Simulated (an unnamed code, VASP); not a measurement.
# Sc2CBr2: VASP beside the unnamed code, part 2 of 2

Aim: how closely do two programs agree when they are given the same cell, functional and k mesh? The cell is taken from a series of runs on this material, whose earlier steps may have relaxed, scaled, displaced or heated it; both programs get it as it stands.

VASP 6.6.1 and the unnamed code.

So far: The starting structure; VASP: single point, PBEsol.

## Step 3: unnamed code: single point, PBEsol

Level of this step: the unnamed code beside VASP: Kohn-Sham DFT, plane waves, PBEsol (unnamed code).

The unnamed code runs on its default PAW (the set named soft_2) files.

The same cell, functional, mesh and smearing now go to the unnamed code, which takes its cutoff from its data sets.

Input file input.yaml:

```yaml
crystal:
  lattice:
    - [6.9464095752, 0.0, 0.0]
    - [-3.4732047876, 6.0157671572, 0.0]
    - [0.0, 0.0, 21.1]
  atoms:
    - { symbol: Br, position: [0.0, 0.0, 0.6432476956] }
    - { symbol: Br, position: [0.0, 0.5, 0.6432476956] }
    - { symbol: Br, position: [0.5, 0.0, 0.6432476956] }
    - { symbol: Br, position: [0.5, 0.5, 0.6432476956] }
    - { symbol: Sc, position: [0.3333333333, 0.6666666667, 0.5571361429] }
    - { symbol: Sc, position: [0.3333333333, 0.1666666667, 0.5571361429] }
    - { symbol: Sc, position: [0.8333333333, 0.6666666667, 0.5571361429] }
    - { symbol: Sc, position: [0.8333333333, 0.1666666667, 0.5571361429] }
    - { symbol: C, position: [0.1666666667, 0.3333333333, 0.5] }
    - { symbol: C, position: [0.1666666667, 0.8333333333, 0.5] }
    - { symbol: C, position: [0.6666666667, 0.3333333333, 0.5] }
    - { symbol: C, position: [0.6666666667, 0.8333333333, 0.5] }
    - { symbol: Sc, position: [0.0, 0.0, 0.4428638571] }
    - { symbol: Sc, position: [0.0, 0.5, 0.4428638571] }
    - { symbol: Sc, position: [0.5, 0.0, 0.4428638571] }
    - { symbol: Sc, position: [0.5, 0.5, 0.4428638571] }
    - { symbol: Br, position: [0.3333333333, 0.6666666667, 0.3567523044] }
    - { symbol: Br, position: [0.3333333333, 0.1666666667, 0.3567523044] }
    - { symbol: Br, position: [0.8333333333, 0.6666666667, 0.3567523044] }
    - { symbol: Br, position: [0.8333333333, 0.1666666667, 0.3567523044] }
kpoints:
  mp_grid: { grid: [6, 6, 1] }
scf:
  occupations: { method: fermi_dirac, width: 0.05 }
  n_extra_bands: 16
hamiltonian:
  xc: pbesol
  pseudopotentials: { kind: paw }
output:
  forces: true
  write_potential: true
  volumetric_format: []
  core_levels:
    shells: { C: "1s", Sc: "2p", Br: "3d" }
    counted_from: conduction_bottom
    add_spin: always
```

Run with:

```console
$ dft run input.yaml --threads 4 --pin off --max-ram 14336MiB --backend cpu --events-out ev --progress --plain --runs-dir out
```

Numbers of over 12 decimals in the logs are rounded to 6 here.

The log of the run:

```text
scf.n_extra_bands = 16 over 80 filled bands (N_el = 160.0): the run solves 96 bands
Engine: dft, aarch64-unknown-linux-gnu
Pseudopotentials: kind: paw
Pseudopotential: Br, paw, valence charge 7, recommended cutoff 420 eV (normal), Br.paw
Pseudopotential: Sc, paw, valence charge 11, recommended cutoff 420 eV (normal), Sc.paw
Pseudopotential: C, paw, valence charge 4, recommended cutoff 420 eV (normal), C.paw
Functional definition: PBEsol
  exchange = pbesol_x
  correlation = pbesol_c
Crystal: 20 atoms, lattice volume = 881.726 Å³
Basis set: ecut = 420 eV, 17297 PW (Γ), exchange–correlation on 96×96×288 points (8 copies of the dense FFT grid, shifted against one another)
Bands: 96, of which v1, the nominal top of the filled ones, is band 80 counted from 1 (79 counted from 0)
Symmetry: 48 space group operations
Space group: P-3m1 (ITA 164), of the structure as read, at distance tolerance 9.6e-5 Å
k-points: 7 of 36
Non-local potential: Br, projectors of the file, l = 0: 2, l = 1: 2, l = 2: 2
Non-local potential: Sc, projectors of the file, l = 0: 3, l = 1: 2, l = 2: 3, l = 3: 1
Non-local potential: C, projectors of the file, l = 0: 2, l = 1: 2, l = 2: 1
PAW form: soft (Blöchl's): semilocal exchange-correlation on the pseudo side does not see the compensation charge
PAW frozen core: Br, regenerated for the run's functional, and the local potential with it (the file was generated under x = pbe(κ = 0.804, μ = 0.219515), c = pbe(β = 0.066725))
PAW frozen core: Sc, regenerated for the run's functional, and the local potential with it (the file was generated under x = pbe(κ = 0.804, μ = 0.219515), c = pbe(β = 0.066725))
PAW frozen core: C, regenerated for the run's functional, and the local potential with it (the file was generated under x = pbe(κ = 0.804, μ = 0.219515), c = pbe(β = 0.066725))
PAW one-centre angular grid: Br, 110 points (default); XC on 64 Gauss nodes
PAW one-centre angular grid: Sc, 590 points (default); XC on 64 Gauss nodes
PAW one-centre angular grid: C, 110 points (default); XC on 64 Gauss nodes
Initial density: superposition of atomic densities (neutral atoms: chi_scale 0, normalization atom), corrected by the library's trained network
Initial wavefunctions: pseudopotential atomic-orbital guess
Functional: x = pbesol(κ = 0.804, μ = 0.123457), c = pbesol(β = 0.046)
SCF iter   1: F=—  HF=-39796.423950 eV  |F-HF|=—  |Δ(HF+E_count)|=         —  Δρ=2.90e-3  dr2=1.78e-1  ethr=1.77e-3  ⟨swp⟩=7.9  Hψ=3028  notcnv=0  defer=19
preconditioner: auto → Resta (q_TF=auto, 2.053 Å⁻¹)  ε∞=3.4  [insulator: Δε(μ)=0.540 eV  Ē_g=7.908 eV  σ=0.050 eV  W_gap=0.99  n_scr=120 (ndim 8)  ℏωp=12.3 eV  f_vac=0.553  D(μ)=0.03/eV (n_scr^D=0)  ε∞_Penn≈3.4  vacuum switching on, ρ_ref=4.5e-3 e/Å³]
SCF iter   2: F=—  HF=-39796.387392 eV  |F-HF|=—  |Δ(HF+E_count)|=   3.66e-2  Δρ=1.30e-3  dr2=1.38e-2  ethr=1.11e-4  ⟨swp⟩=2.6  Hψ=1130  notcnv=0  defer=37
SCF iter   3: F=—  HF=-39796.386109 eV  |F-HF|=—  |Δ(HF+E_count)|=   1.28e-3  Δρ=6.34e-4  dr2=4.48e-3  ethr=8.63e-6  ⟨swp⟩=2.3  Hψ=1216  notcnv=0  defer=37
SCF iter   4: F=—  HF=-39796.386197 eV  |F-HF|=—  |Δ(HF+E_count)|=   8.82e-5  Δρ=2.25e-4  dr2=6.66e-4  ethr=2.80e-6  ⟨swp⟩=2.0  Hψ=904  notcnv=0  defer=37
SCF iter   5: F=—  HF=-39796.386333 eV  |F-HF|=—  |Δ(HF+E_count)|=   1.36e-4  Δρ=7.09e-5  dr2=8.74e-5  ethr=4.16e-7  ⟨swp⟩=2.1  Hψ=905  notcnv=0  defer=37
SCF iter   6: F=—  HF=-39796.386648 eV  |F-HF|=—  |Δ(HF+E_count)|=   3.15e-4  Δρ=1.96e-5  dr2=6.24e-6  ethr=5.46e-8  ⟨swp⟩=2.0  Hψ=975  notcnv=0  defer=43
SCF iter   7: F=—  HF=-39796.386652 eV  |F-HF|=—  |Δ(HF+E_count)|=   4.05e-6  Δρ=4.03e-6  dr2=2.04e-7  ethr=3.90e-9  ⟨swp⟩=2.0  Hψ=856  notcnv=0  defer=43
SCF iter   8: F=-39796.386652 eV  HF=-39796.386652 eV  |F-HF|=7.03e-9  |Δ(HF+E_count)|=   8.21e-8  Δρ=1.21e-6  dr2=1.40e-8  ethr=6.25e-11  ⟨swp⟩=21.6  Hψ=6129  notcnv=0
SCF 1 converged in 8 iterations: F = -39796.386652 eV  dr2 = 1.40e-8
  greatest PAW one-centre occupation: 0.998 electrons in one spin orbital (limit 2), on the Sc atom at site 15 (counted from 0), in its partial waves of l = 0
── core hole 1/3: 3d of Br 0 ──
── 3d of Br 0: 69.026 eV over the cell without the hole, in 11 iterations ──
── core hole 2/3: 2p of Sc 4 ──
── 2p of Sc 4: 397.973 eV over the cell without the hole, in 15 iterations ──
── core hole 3/3: 1s of C 8 ──
── 1s of C 8: 279.209 eV over the cell without the hole, in 14 iterations ──
SCF converged after 8 iterations
Free energy (F): -39796.386652 eV
Harris-Foulkes:  -39796.386652 eV  (|F-HF|=7.03e-9)
Internal energy: -39796.386330 eV  (E = F + TS)
E sigma→0 (E₀):  -39796.386491 eV
Entropy (-TS):   -0.000323 eV (-0.016 meV/atom)
Fermi energy:    0.621327 eV
--- Per-component energies (eV) ---
  E_band       = -2499.456011
  E_kinetic    = 3520.374111
  E_local      = -93655.578231  (includes V_loc(G=0)·N_el)
  E_nonlocal   = 1327.236340
  E_hartree    = 44730.308735
  E_xc         = -3124.491934
  E_vxc        = -2115.887232  (∫ρ·V_xc dr)
  E_paw        = -25452.673744  (= ΣΔE_a)
  E_vpaw       = -1036.191147  (= ΣTr[D̂ρ^β])
  E_aug_tail   = 0.000086  (compensation charges beyond the density's cutoff)
  E_ewald      = 32856.583543
  E_core_change = 1.854765  (= ΣΔE_core)
  E_smearing   = -0.000323  (= −TS)
  E_closure    = 0.000000  (closes the sum)
  Σ components = -39796.386652   (vs F -39796.386652, Δ=0.00e0)
--- Forces (eV/Å), atoms counted from 1 ---
  atom   1  Br    -0.00000000    -0.00000000     0.00500802
  atom   2  Br     0.00000000    -0.00000000     0.00500802
  atom   3  Br    -0.00000000    -0.00000000     0.00500802
  atom   4  Br    -0.00000000    -0.00000000     0.00500802
  atom   5  Sc    -0.00000000     0.00000000    -0.01593493
  atom   6  Sc    -0.00000000     0.00000000    -0.01593493
  atom   7  Sc     0.00000000     0.00000000    -0.01593493
  atom   8  Sc     0.00000000     0.00000000    -0.01593493
  atom   9  C      0.00000000     0.00000000     0.00000000
  atom  10  C      0.00000000     0.00000000     0.00000000
  atom  11  C     -0.00000000     0.00000000     0.00000000
  atom  12  C     -0.00000000    -0.00000000     0.00000000
  atom  13  Sc    -0.00000000    -0.00000000     0.01593493
  atom  14  Sc    -0.00000000    -0.00000000     0.01593493
  atom  15  Sc     0.00000000    -0.00000000     0.01593493
  atom  16  Sc     0.00000000    -0.00000000     0.01593493
  atom  17  Br     0.00000000     0.00000000    -0.00500802
  atom  18  Br     0.00000000     0.00000000    -0.00500802
  atom  19  Br    -0.00000000     0.00000000    -0.00500802
  atom  20  Br    -0.00000000     0.00000000    -0.00500802
  max |Σ_I F_I| component: 6.36e-18 eV/Å
--- Band table (eV; the first three rows and the last of 7) ---
  k-point 0: bands = [... 76 lower, -0.1308, -0.1308, 0.3256, 0.3256, 0.9368, 0.9368, 0.9368, 2.5657, ... 12 higher]
  k-point 1: bands = [... 76 lower, -0.3891, -0.1366, -0.0162, 0.2226, 1.0200, 1.2778, 1.2778, 2.4528, ... 12 higher]
  k-point 2: bands = [... 76 lower, -0.4372, -0.4372, -0.1417, 0.0264, 1.2602, 1.9031, 1.9031, 2.0839, ... 12 higher]
  k-point 6: bands = [... 76 lower, -0.4098, -0.4098, -0.4098, -0.3107, 2.1018, 2.1018, 2.1018, 2.6357, ... 12 higher]
--- Core levels from the conduction bottom, as differences alone (as output.core_levels.counted_from types it; a hole's nearest image at 6.9 Å) ---
  the holes have spin, as output.core_levels.add_spin types it
  atom         alike  shell      binding/eV   shift/eV difference/eV images/eV   SCF
  Br 0             8     3d               –     +0.000        69.026         –    11
  Sc 4             8     2p               –     +0.000       397.973         –    15
  C 8              4     1s               –     +0.000       279.209         –    14
  the dataset of Br with a 3d hole: scattering error 0.012 eV (0.002 eV in the local channel); free atom: scalar-relativistic, large and small components
  the two lines of Br's 3d: 3d3/2 +0.616 eV and 3d5/2 -0.411 eV off its levels, 2 : 3 in strength
  the dataset of Sc with a 2p hole: scattering error 0.004 eV; free atom: scalar-relativistic, large and small components
  the two lines of Sc's 2p: 2p1/2 +3.005 eV and 2p3/2 -1.503 eV off its levels, 1 : 2 in strength
  the dataset of C with a 1s hole: scattering error 0.003 eV (0.001 eV in the local channel); free atom: scalar-relativistic, large and small components
```

Run time: 2.6 min. Hardware: 4 threads of Arm Neoverse V1, shared host; peak memory 2.9 GiB.

## Step 4: Side by side

Known differences besides the potentials themselves: the cutoff is 420 eV in the unnamed code and 520 eV in VASP; the unnamed code makes its cores anew for this functional, VASP keeps those of its PBE data sets. Total energies have different zeros and are not compared.

Compared:

```tsv
quantity	unnamed code	VASP	difference
gap on the k mesh (eV)	0.611	0.600	+0.011
```

The largest component of a force difference here is 29 meV/Å. A gap on the mesh is an upper bound, since the band edges may lie between its points. Where the cell holds vacuum, a pressure given here is an average over it and none of the material.

## Step 5: What came out

| Item | Value |
| --- | --- |
| difference in gap on the k mesh (single point, PBEsol) | 0.011 eV |
| r.m.s. force difference (single point, PBEsol) | 12 meV/Å |

The r.m.s. force difference is 12 meV/Å (single point, PBEsol), at about the 12 meV/Å picked in this series as the mark of a large difference. Such differences can come from data sets, numerical settings and the points named under the comparisons, not from the functional's error against experiment.

[Lines on the potential files, build, host, timing and source positions are cut from VASP's logs without a mark.]

[Logs are printed without paths, hosts, clocks, repeated set-up lines and the standing remarks that a program may print on its own settings, such as how far it seeks lower states.]

[Hosts, paths, dates, database ids (printed as entryN), source tags and the programs' standing remarks are cut or masked in the printed files.]

[VASP runs that did not converge can be left out without a line of their own.]
